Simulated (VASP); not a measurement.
Method: PBEsol GGA, VASP's PBE PAW potentials (set 64) (plane waves; VASP).

A VASP calculation is set up with these files.

**INCAR**
```
GGA=PS
LREAL=.FALSE.   ! projection in real space or not
NELM=100   ! most electronic steps
LASPH=.TRUE.   ! aspherical one-centre terms
LORBIT=11
ISIF=2   ! forces and stress, cell fixed
PREC=Accurate
NEDOS=601   ! DOS grid
ENCUT=300
ALGO=Normal   ! blocked Davidson
EDIFF=1E-6   ! SCF stop (eV)
LMAXMIX=6
ISMEAR=0   ! Gaussian
LCHARG=.FALSE.
SIGMA=0.1   ! width (eV)
SYSTEM=As2Pt
LWAVE=.FALSE.
```

### POSCAR
```
As2Pt
1
    6.0732400000     0.0000000000     0.0000000000
    0.0000000000     6.0732400000     0.0000000000
    0.0000000000     0.0000000000     6.0732400000
As Pt
8 4
Direct
  0.3840900000   0.3840900000   0.3840900000
  0.6159100000   0.6159100000   0.6159100000
  0.1159100000   0.6159100000   0.8840900000
  0.8840900000   0.3840900000   0.1159100000
  0.8840900000   0.1159100000   0.6159100000
  0.1159100000   0.8840900000   0.3840900000
  0.6159100000   0.8840900000   0.1159100000
  0.3840900000   0.1159100000   0.8840900000
  0.0000000000   0.0000000000   0.0000000000
  0.5000000000   0.0000000000   0.5000000000
  0.5000000000   0.5000000000   0.0000000000
  0.0000000000   0.5000000000   0.5000000000
```

File KPOINTS:
```
Automatic mesh
0
Gamma
6 6 6
0 0 0
```

POTCAR, in this order: As Pt (PBE.64 set). Program: vasp_std.

At this cut-off the stress carries a Pulay error, which pulls relaxed volumes low.

Q: Estimate the energy per atom (σ→0), pressure.

A: 
```
Quantity                       Result
---------------------  --------------
energy per atom (σ→0)  -6.264 eV/atom
pressure                    -6.30 GPa
```

**OSZICAR**
```
...
DAV:   8    -0.751982004237E+02    0.10227E+00   -0.43593E-01  2672   0.229E+00    0.131E+00
DAV:   9    -0.751738574464E+02    0.24343E-01   -0.70326E-02  2608   0.155E+00    0.355E-01
DAV:  10    -0.751741884617E+02   -0.33102E-03   -0.67975E-03  2608   0.332E-01    0.106E-01
DAV:  11    -0.751741723045E+02    0.16157E-04   -0.10351E-03  2784   0.156E-01    0.287E-02
DAV:  12    -0.751741485483E+02    0.23756E-04   -0.15348E-04  2640   0.655E-02    0.613E-03
DAV:  13    -0.751741492179E+02   -0.66953E-06   -0.12138E-05  2552   0.120E-02    0.220E-03
DAV:  14    -0.751741490428E+02    0.17510E-06   -0.61328E-07  1552   0.405E-03
   1 F= -.75174149E+02 E0= -.75172683E+02  d E =-.293234E-02
```

The structure comes from a computed database's As2Pt entry with its cell scaled, so the pressure partly reflects that scaling; how it stands against other phases isn't given here. The cell was not relaxed at this level. The run is one of a series of settings (NEDOS = 601, KPOINTS 6×6×6 Γ-centred mesh against the base run), some of them coarse on purpose.
